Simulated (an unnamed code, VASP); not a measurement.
# SrZrO3 in two plane-wave programs, part 2 of 3

Wanted: the spread between two codes on one cell, functional and k mesh. The cell is generated by rule, not measured, and may not be a known phase. The cell is taken from a series of runs on this material, whose earlier steps may have relaxed, scaled, displaced or heated it; both programs get it as it stands.

VASP 6.6.1 and the unnamed code.

So far: Starting point; VASP: relaxation of cell and atoms, PBEsol, pair 1.

## Step 3: unnamed code: relaxation of cell and atoms, PBEsol, pair 1

Level of this step: the unnamed code beside VASP: Kohn-Sham DFT, plane waves, PBEsol (unnamed code).

The unnamed code runs on its PAW soft_1 files.

The same cell, functional, mesh and smearing now go to the unnamed code, which takes its cutoff from its data sets.

input.yaml reads:

```yaml
crystal:
  lattice:
    - [4.13, 0.0, 0.0]
    - [0.0, 4.13, 0.0]
    - [0.0, 0.0, 4.13]
  atoms:
    - { symbol: Sr, position: [0.0, 0.0, 0.0] }
    - { symbol: Zr, position: [0.5, 0.5, 0.5] }
    - { symbol: O, position: [0.5, 0.5, 0.0] }
    - { symbol: O, position: [0.5, 0.0, 0.5] }
    - { symbol: O, position: [0.0, 0.5, 0.5] }
kpoints:
  mp_grid: { grid: [6, 6, 6] }
hamiltonian:
  xc: pbesol
  pseudopotentials: { kind: paw, paw: { folder: soft_1 }, xc_functional: pbe }
scf:
  occupations: { method: gaussian, width: 0.02 }
output:
  forces: true
  stress: true
  eigenvalues: true
  write_density: true
  write_potential: true
  elf: true
  volumetric_format: npy
relax:
  adjacent_minimum: "off"
  f_tol: 0.005
  max_steps: 80
  cell: { stress_tol: 0.05 }
```

The run is started by

```bash
> dft run input.yaml --threads 4 --pin off --max-ram 16384MiB --backend cpu --events-out ev --progress --plain --runs-dir out
```

Numbers of over 12 decimals in the logs are rounded to 6 here.

The log of the run:

```text
Engine: dft, aarch64-unknown-linux-gnu
Pseudopotentials: kind: paw
Pseudopotential: Sr, paw, valence charge 10, recommended cutoff 420 eV (normal), soft_1/Sr.paw
Pseudopotential: Zr, paw, valence charge 12, recommended cutoff 420 eV (normal), soft_1/Zr.paw
Pseudopotential: O, paw, valence charge 6, recommended cutoff 420 eV (normal), soft_1/O.paw
Functional definition: PBEsol
  exchange = pbesol_x
  correlation = pbesol_c
Crystal: 5 atoms, lattice volume = 70.445 Å³
Basis set: ecut = 420 eV, 1357 PW (Γ), exchange–correlation on 60×60×60 points (8 copies of the dense FFT grid, shifted against one another)
Bands: 25, of which v1, the nominal top of the filled ones, is band 20 counted from 1 (19 counted from 0)
Symmetry: 48 space group operations
Space group: Pm-3m (ITA 221), of the structure as read, at distance tolerance 4.1e-5 Å
k-points: 20 of 216
Non-local potential: Sr, projectors of the file, l = 0: 3, l = 1: 2, l = 2: 2
Non-local potential: Zr, projectors of the file, l = 0: 3, l = 1: 2, l = 2: 2, l = 3: 1
Non-local potential: O, projectors of the file, l = 0: 2, l = 1: 2, l = 2: 1
PAW form: soft (Blöchl's): semilocal exchange-correlation on the pseudo side does not see the compensation charge
PAW frozen core: Sr, regenerated for the run's functional, and the local potential with it (the file was generated under x = pbe(κ = 0.804, μ = 0.219515), c = pbe(β = 0.066725))
PAW frozen core: Zr, regenerated for the run's functional, and the local potential with it (the file was generated under x = pbe(κ = 0.804, μ = 0.219515), c = pbe(β = 0.066725))
PAW frozen core: O, regenerated for the run's functional, and the local potential with it (the file was generated under x = pbe(κ = 0.804, μ = 0.219515), c = pbe(β = 0.066725))
PAW one-centre angular grid: Sr, 110 points (default); XC on 64 Gauss nodes
PAW one-centre angular grid: Zr, 590 points (default); XC on 64 Gauss nodes
PAW one-centre angular grid: O, 110 points (default); XC on 64 Gauss nodes
Initial density: superposition of atomic densities (chi_scale 0.1, normalization cell, long waves kept (reshape's long-wave potential 0.00 eV rms))
Initial wavefunctions: pseudopotential atomic-orbital guess
Functional: x = pbesol(κ = 0.804, μ = 0.123457), c = pbesol(β = 0.046)
SCF iter   1: F=—  HF=-9312.567712 eV  |F-HF|=—  |Δ(HF+E_count)|=         —  Δρ=5.70e-2  dr2=1.52e0  ethr=3.10e-3  ⟨swp⟩=8.6  Hψ=2944  notcnv=0
preconditioner: auto → Resta (q_TF=auto, 2.483 Å⁻¹)  ε∞=3.7  [insulator: Δε(μ)=2.669 eV  Ē_g=16.189 eV  σ=0.020 eV  W_gap=1.00  n_scr=18 (ndim 8)  ℏωp=26.5 eV  f_vac=0.000  D(μ)=0.00/eV (n_scr^D=0)  ε∞_Penn≈3.7]
SCF iter   2: F=—  HF=-9312.370651 eV  |F-HF|=—  |Δ(HF+E_count)|=   1.97e-1  Δρ=2.53e-2  dr2=4.13e-1  ethr=3.10e-3  ⟨swp⟩=2.9  Hψ=994  notcnv=0  defer=20
SCF iter   3: F=—  HF=-9312.352378 eV  |F-HF|=—  |Δ(HF+E_count)|=   1.83e-2  Δρ=1.37e-2  dr2=8.92e-2  ethr=1.03e-3  ⟨swp⟩=2.2  Hψ=848  notcnv=0  defer=20
SCF iter   4: F=—  HF=-9312.357030 eV  |F-HF|=—  |Δ(HF+E_count)|=   4.65e-3  Δρ=2.72e-3  dr2=3.48e-3  ethr=2.23e-4  ⟨swp⟩=2.5  Hψ=936  notcnv=0  defer=20
SCF iter   5: F=—  HF=-9312.359203 eV  |F-HF|=—  |Δ(HF+E_count)|=   2.17e-3  Δρ=3.03e-4  dr2=5.04e-5  ethr=8.69e-6  ⟨swp⟩=2.2  Hψ=946  notcnv=0  defer=20
SCF iter   6: F=—  HF=-9312.359285 eV  |F-HF|=—  |Δ(HF+E_count)|=   8.22e-5  Δρ=8.00e-5  dr2=6.15e-6  ethr=1.26e-7  ⟨swp⟩=2.1  Hψ=859  notcnv=0  defer=20
SCF iter   7: F=—  HF=-9312.359290 eV  |F-HF|=—  |Δ(HF+E_count)|=   5.16e-6  Δρ=1.70e-5  dr2=3.01e-7  ethr=1.54e-8  ⟨swp⟩=2.0  Hψ=731  notcnv=0  defer=20
SCF iter   8: F=-9312.359290 eV  HF=-9312.359290 eV  |F-HF|=2.05e-9  |Δ(HF+E_count)|=   1.46e-7  Δρ=2.42e-6  dr2=2.61e-9  ethr=2.50e-10  ⟨swp⟩=17.1  Hψ=4192  notcnv=0
SCF 1 converged in 8 iterations: F = -9312.359290 eV  dr2 = 2.61e-9
  greatest PAW one-centre occupation: 0.997 electrons in one spin orbital (limit 2), on the Zr atom at site 1 (counted from 0), in its partial waves of l = 0
relax step   1: F+E_penalty+E_count = -9312.35929012 eV  Δ(F+E_penalty+E_count) = +0.000e0 eV  max|allowed force component| = 1.373e-29 eV/Å  Δτ_max = 0.0000 Å  P = -0.013 GPa  Ω = 70.445 Å³  (8 SCF iters, dr2 threshold 1.00e-7 eV, accepted)
Initial density: handed on by an earlier stage of this run
Initial wavefunctions: pseudopotential atomic-orbital guess (no wavefunctions were taken with the density)
iter 1 solved again at ethr=2.88e-6 eV; its pass at ethr=3.10e-3 eV (dr2=1.15e-3 eV) is discarded
SCF iter   1: F=—  HF=-9312.359271 eV  |F-HF|=—  |Δ(HF+E_count)|=         —  Δρ=7.20e-6  dr2=1.01e-8  ethr=2.88e-6  ⟨swp⟩=3.0  Hψ=4208  notcnv=0
eigensolver tolerance schedule: the retry pair's looser diagonalisation over-reported the residual by 113959.55 of it (diagonalisation noise at an unbounded share of the residual, at the tolerance the schedule requests for it); recorded, not acted on — ethr = c·dr2/N_el stays at c = 1.0e-1
preconditioner: auto → Resta (q_TF=auto, 2.483 Å⁻¹)  ε∞=3.7  [insulator: Δε(μ)=3.312 eV  Ē_g=16.260 eV  σ=0.020 eV  W_gap=1.00  n_scr=18 (ndim 8)  ℏωp=26.5 eV  f_vac=0.000  D(μ)=0.00/eV (n_scr^D=0)  ε∞_Penn≈3.7]
SCF iter   2: F=—  HF=-9312.359290 eV  |F-HF|=—  |Δ(HF+E_count)|=   1.93e-5  Δρ=3.74e-6  dr2=3.44e-9  ethr=2.53e-11  ⟨swp⟩=4.8  Hψ=1747  notcnv=0
SCF iter   3: F=—  HF=-9312.359290 eV  |F-HF|=—  |Δ(HF+E_count)|=  4.69e-10  Δρ=2.41e-6  dr2=1.37e-9  ethr=8.61e-12  ⟨swp⟩=1.3  Hψ=546  notcnv=0
SCF iter   4: F=—  HF=-9312.359290 eV  |F-HF|=—  |Δ(HF+E_count)|=  8.04e-10  Δρ=1.04e-6  dr2=5.26e-10  ethr=3.42e-12  ⟨swp⟩=2.0  Hψ=833  notcnv=0
SCF iter   5: F=-9312.359290 eV  HF=-9312.359290 eV  |F-HF|=5.46e-12  |Δ(HF+E_count)|=  7.46e-11  Δρ=2.02e-7  dr2=9.35e-12  ethr=1.00e-12  ⟨swp⟩=6.0  Hψ=2894  notcnv=0
SCF 2 converged in 5 iterations: F = -9312.359290 eV  dr2 = 9.35e-12
relax step   2: F+E_penalty+E_count = -9312.35929012 eV  Δ(F+E_penalty+E_count) = -5.530e-10 eV  max|allowed force component| = 1.170e-29 eV/Å  Δτ_max = 0.0000 Å  P = -0.013 GPa  Ω = 70.445 Å³  stress off target by 1.28e-2 GPa  SCF on the basis re-selected at this cell (its energy is not comparable with the rows above)  (5 SCF iters)
basis re-selected at this cell: Δ(F+E_penalty+E_count) = -5.530e-10 eV, ΔP = -0.000 GPa vs the last step (what re-selecting the basis moved, of the pressure what is left beyond the Pulay correction that the steps carried, after the strain that the cell walked since its last selection, with what the two solves' SCF thresholds leave and, on support functions, any second-order correction that the steps lacked; it is no  [...]
SCF converged after 5 iterations
Free energy (F): -9312.359290 eV
Harris-Foulkes:  -9312.359290 eV  (|F-HF|=5.46e-12)
Internal energy: -9312.359290 eV  (E = F + TS)
E sigma→0 (E₀):  -9312.359290 eV
Fermi energy:    10.688366 eV
--- Per-component energies (eV) ---
  E_band       = -169.948121
  E_kinetic    = 1056.516542
  E_local      = -2266.283547  (includes V_loc(G=0)·N_el)
  E_nonlocal   = 465.340989
  E_hartree    = 727.784014
  E_xc         = -542.575554
  E_vxc        = -613.918299  (∫ρ·V_xc dr)
  E_paw        = -6019.764193  (= ΣΔE_a)
  E_vpaw       = -267.174122  (= ΣTr[D̂ρ^β])
  E_aug_tail   = 0.002301  (compensation charges beyond the density's cutoff)
  E_ewald      = -2733.785775
  E_core_change = 0.405933  (= ΣΔE_core)
  E_smearing   = -0.000000  (= −TS)
  E_closure    = -0.000000  (closes the sum)
  Σ components = -9312.359290   (vs F -9312.359290, Δ=0.00e0)
--- Forces (eV/Å), atoms counted from 1 ---
  atom   1  Sr     0.00000000    -0.00000000    -0.00000000
  atom   2  Zr     0.00000000     0.00000000     0.00000000
  atom   3  O     -0.00000000    -0.00000000     0.00000000
  atom   4  O      0.00000000    -0.00000000     0.00000000
  atom   5  O      0.00000000     0.00000000    -0.00000000
  max |Σ_I F_I| component: 2.43e-29 eV/Å
--- Stress (GPa, compression-positive) ---
       -0.012808       0.000000       0.000000
        0.000000      -0.012808       0.000000
        0.000000       0.000000      -0.012808
  P = ⅓ Tr σ = -0.0128 GPa (-0.128 kbar)
--- Band table (eV; the first three rows and the last of 20) ---
  k-point 0: bands = [... 16 lower, 8.0028, 8.7705, 8.7705, 8.7705, 12.3445, 12.3445, 12.3445, 13.5455, ... 1 higher]
  k-point 1: bands = [... 16 lower, 7.8174, 7.9541, 8.7094, 8.7094, 12.4415, 12.9704, 12.9704, 14.1030, ... 1 higher]
  k-point 2: bands = [... 16 lower, 7.3200, 7.4909, 8.6482, 8.6482, 12.6632, 14.2325, 14.2325, 14.9659, ... 1 higher]
  k-point 19: bands = [... 16 lower, 5.5247, 9.0322, 9.0322, 9.0322, 15.1509, 15.1509, 15.1509, 16.3987, ... 1 higher]
--- Relaxed structure (1 steps of the walk, 1 accepted, 1 SCFs on fresh bases) ---
  F+E_penalty+E_count = -9312.35929012 eV   max|allowed force component| = 1.170e-29 eV/Å   (the final SCF, on the basis selected at the relaxed cell)
  cell:  # Å, volume = 70.4450 Å³
    - [4.13, 0.0, 0.0]
    - [0.0, 4.13, 0.0]
    - [0.0, 0.0, 4.13]
  atoms:
    - { symbol: Sr, position: [0.0, 0.0, 0.0] }
    - { symbol: Zr, position: [0.5, 0.5, 0.5] }
    - { symbol: O, position: [0.5, 0.5, 0.0] }
    - { symbol: O, position: [0.5, 0.0, 0.5] }
    - { symbol: O, position: [0.0, 0.5, 0.5] }
```

Wall time 1.9 s (4 threads of Arm Neoverse V1, shared host); peak memory 0.38 GiB.

In the SCF lines HF is the Harris–Foulkes energy and dr2 the Hartree energy of the density residual, in eV; the loop may stop once dr2 is under the threshold and the program's other checks hold. Hψ counts applications of the Hamiltonian.

## Step 4: Differences

Known differences besides the potentials themselves: the cutoff is 420 eV in the unnamed code and 600 eV in VASP; the unnamed code makes its cores anew for this functional, VASP keeps those of its PBE data sets; the unnamed code adds a Pulay correction to the stress that steers its cell, VASP none. Total energies have different zeros and are not compared.

The two programs side by side:

```tsv
quantity	unnamed code	VASP	difference
volume (Å³)	70.44	70.57	-0.17 %
edge a after relaxation, in the typed setting (Å)	4.130	4.132	-0.06 %
```

## Step 5: VASP: relaxation of cell and atoms, PBEsol, pair 2

The relaxed volume is the usual yardstick between codes: in a stiff, nearly cubic crystal its relative difference is about their pressure difference at one cell divided by the bulk modulus. This pair takes another cell of the material, with 10 atoms against 5 for the pair before.

INCAR reads:

```
SYSTEM = SrZrO3
PREC = Accurate
ENCUT = 600
EDIFF = 1E-07
NELM = 120
ISMEAR = 0
SIGMA = 0.01
LREAL = .FALSE.
ALGO = Normal
GGA = PS
NBANDS = 50
LASPH = .TRUE.
LORBIT = 11
LWAVE = .FALSE.
LCHARG = .FALSE.
ISIF = 3
IBRION = 2
NSW = 80
EDIFFG = -0.005
GGA_COMPAT = .FALSE.
NELMIN = 4
EFERMI = MIDGAP
KPAR = 4
```

POSCAR reads:

```
SrZrO3
1.0
   -2.8682280000      2.8682280000      4.1618510000
    2.8682280000     -2.8682280000      4.1618510000
    2.8682280000      2.8682280000     -4.1618510000
Sr Zr O
2 2 6
Direct
    0.2499999399      0.7499999399      0.5000000000
    0.7499999399      0.2499999399      0.5000000000
    0.0000000000      0.0000000000      0.0000000000
    0.5000000000      0.5000000000      0.0000000000
    0.3106437145      0.8106437145      0.1212874290
    0.6893561112      0.1893562855      0.8787123966
    0.7499999399      0.7499999399      0.0000000000
    0.2499999399      0.2499999399      0.0000000000
    0.8106437145      0.6893562855      0.5000000000
    0.1893562855      0.3106437145      0.5000000000
```

KPOINTS reads:

```
Automatic mesh
0
Gamma
6 6 6
0 0 0
```

The projector-augmented-wave data sets are Sr_sv, Zr_sv and O (PBE family, release 64).

The run is started by

```bash
> mpirun -np 4 vasp_std
```

The log of the run:

```text
[banner, memory and clock lines left out]
running    4 mpi-ranks, on    1 nodes
[...]
[... a notice as in an earlier step ...]

 LDA part: xc-table for (Slater+PW92), standard interpolation
 POSCAR, INCAR and KPOINTS ok, starting setup
[...]
entering main loop
       N       E                     dE             d eps       ncg     rms          rms(c)
DAV:   1     0.724436409752E+03    0.72444E+03   -0.47519E+04  3000   0.178E+03
DAV:   2    -0.420605797757E+02   -0.76650E+03   -0.73938E+03  3724   0.432E+02
DAV:   3    -0.973699605956E+02   -0.55309E+02   -0.55020E+02  4192   0.111E+02
DAV:   4    -0.100333228491E+03   -0.29633E+01   -0.29593E+01  4576   0.209E+01
[...]
DAV:  14    -0.867363841819E+02   -0.34211E-06   -0.26524E-06  4256   0.793E-03    0.443E-03
DAV:  15    -0.867363838753E+02    0.30658E-06   -0.65207E-07  3312   0.444E-03    0.124E-03
DAV:  16    -0.867363839459E+02   -0.70636E-07   -0.69761E-08  2312   0.161E-03
   1 F= -.86736384E+02 E0= -.86736384E+02  d E =-.867364E+02
[... from here on, the cycles between the ionic steps are left out ...]
   2 F= -.86736365E+02 E0= -.86736365E+02  d E =0.191323E-04
   3 F= -.86736758E+02 E0= -.86736758E+02  d E =-.374374E-03
   4 F= -.86736799E+02 E0= -.86736799E+02  d E =-.410775E-04
   5 F= -.86736845E+02 E0= -.86736845E+02  d E =-.863081E-04
   6 F= -.86736873E+02 E0= -.86736873E+02  d E =-.284253E-04
   7 F= -.86736898E+02 E0= -.86736898E+02  d E =-.533460E-04
[...]
reached required accuracy - stopping structural energy minimisation
```

Parts of OUTCAR (step 5):

```text
  Total        0.0038399      0.0038399      0.0020186      0.0000000     -0.0000000      0.0000000
  in kB        0.0448057      0.0448057      0.0235542      0.0000000     -0.0000000      0.0000000
  external PRESSURE =       0.0377219 kB  Pullay stress =       0.0000000 kB

 POSITION                                       TOTAL-FORCE (eV/Angst)
 -----------------------------------------------------------------------------------
      2.87080      0.00000      2.08256        -0.000000     -0.000000      0.000000
      0.00000      2.87080      2.08256         0.000000     -0.000000     -0.000000
     -2.87080      2.87080      4.16512        -0.000000     -0.000000      0.000000
      0.00000      0.00000      4.16512        -0.000000     -0.000000     -0.000000
      1.78023     -1.09057      4.16512         0.000056      0.000056      0.000000
      1.09057      3.96136      0.00000        -0.000056     -0.000056     -0.000000
      0.00000      0.00000      6.24768        -0.000000     -0.000000     -0.000000
      0.00000      0.00000      2.08256         0.000000     -0.000000      0.000000
      1.09057      1.78023      4.16512        -0.000056      0.000056     -0.000000
      1.78023      1.09057      0.00000         0.000056     -0.000056     -0.000000
 -----------------------------------------------------------------------------------
    total drift:                                0.000198      0.001096     -0.001505

  FREE ENERGIE OF THE ION-ELECTRON SYSTEM (eV)
  ---------------------------------------------------
  free  energy   TOTEN  =       -86.7368979744 eV

  energy  without entropy=      -86.7368979744  energy(sigma->0) =      -86.73689797

[... 1 part as in an earlier step ...]

[... 3 further parts left out ...]
[key lines of the parts left out:]
E-fermi :   5.3599
```

## Step 6: unnamed code: relaxation of cell and atoms, PBEsol, pair 2

The same cell, functional and mesh now go to the unnamed code, which takes its cutoff from its data sets.

The cell is taken from a series of runs on this material, whose earlier steps may have relaxed, scaled, displaced or heated it; both programs get it as it stands.

input.yaml reads:

```yaml
crystal:
  lattice:
    - [-2.8682277772, 2.8682277772, 4.1618506119]
    - [2.8682277772, -2.8682277772, 4.1618506119]
    - [2.8682277772, 2.8682277772, -4.1618506119]
  atoms:
    - { symbol: Sr, position: [0.25, 0.75, 0.5] }
    - { symbol: Sr, position: [0.75, 0.25, 0.5] }
    - { symbol: Zr, position: [0.0, 0.0, 0.0] }
    - { symbol: Zr, position: [0.5, 0.5, 0.0] }
    - { symbol: O, position: [0.31064376, 0.81064376, 0.1212875201] }
    - { symbol: O, position: [0.68935624, 0.18935624, 0.8787124799] }
    - { symbol: O, position: [0.75, 0.75, 0.0] }
    - { symbol: O, position: [0.25, 0.25, 0.0] }
    - { symbol: O, position: [0.81064376, 0.68935624, 0.5] }
    - { symbol: O, position: [0.18935624, 0.31064376, 0.5] }
kpoints:
  mp_grid: { grid: [6, 6, 6] }
hamiltonian:
  xc: pbesol
  pseudopotentials: { kind: paw, paw: { folder: soft_1 }, xc_functional: pbe }
scf:
  occupations: { method: fixed }
output:
  forces: true
  stress: true
  eigenvalues: true
relax:
  adjacent_minimum: "off"
  f_tol: 0.001
  max_steps: 60
  cell: { stress_tol: 0.01 }
```

The run is started by

```bash
> dft run input.yaml --threads 4 --pin off --max-ram 16384MiB --backend cpu --events-out ev --progress --plain --runs-dir out
```

The log of the run:

```text
[...]
Crystal: 10 atoms, lattice volume = 136.954 Å³
Basis set: ecut = 420 eV, 2693 PW (Γ), exchange–correlation on 80×80×80 points (8 copies of the dense FFT grid, shifted against one another)
Bands: 50, of which v1, the nominal top of the filled ones, is band 40 counted from 1 (39 counted from 0)
Symmetry: 16 space group operations
[...]
k-points: 30 of 216
[...]
- { symbol: Zr, position: [0.0, 0.0, 0.0] }
    - { symbol: Zr, position: [0.500000, 0.500000, 0.0] }
    - { symbol: O, position: [0.310644, 0.810644, 0.121288] }
    - { symbol: O, position: [0.689356239975, 0.189356239975, 0.87871247995] }
    - { symbol: O, position: [0.750000, 0.750000, 0.0] }
    - { symbol: O, position: [0.250000, 0.250000, 0.0] }
    - { symbol: O, position: [0.810644, 0.689356, 0.5] }
    - { symbol: O, position: [0.189356, 0.310643760025, 0.5] }
[key lines of the parts left out:]
SCF converged after 6 iterations
Free energy (F): -18625.182273 eV
Fermi energy:    9.012130 eV
P = ⅓ Tr σ = -0.0017 GPa (-0.017 kbar)
```

Wall time 8.8 s (4 threads of Arm Neoverse V1, shared host); peak memory 0.57 GiB.

## Step 7: Comparison

What differs besides the data sets and the points named for the pairs above, as far as they apply: fixed occupations in the unnamed code, narrow Gaussian smearing in VASP. Total energies have different zeros and are not compared.

Compared:

```tsv
quantity	unnamed code	VASP	difference
volume (Å³)	136.95	137.31	-0.26 %
edge a after relaxation, in the typed setting (Å)	5.812	5.816	-0.08 %
```

[end of part 2 of 3]

[Lines on the potential files, build, host, timing and source positions are cut from VASP's logs without a mark.]

[Logs are printed without paths, hosts, clocks, repeated set-up lines and the standing remarks that a program may print on its own settings, such as how far it seeks lower states.]

[Hosts, paths, dates, database ids (printed as entryN), source tags and the programs' standing remarks are cut or masked in the printed files.]

[VASP runs that did not converge can be left out without a line of their own.]
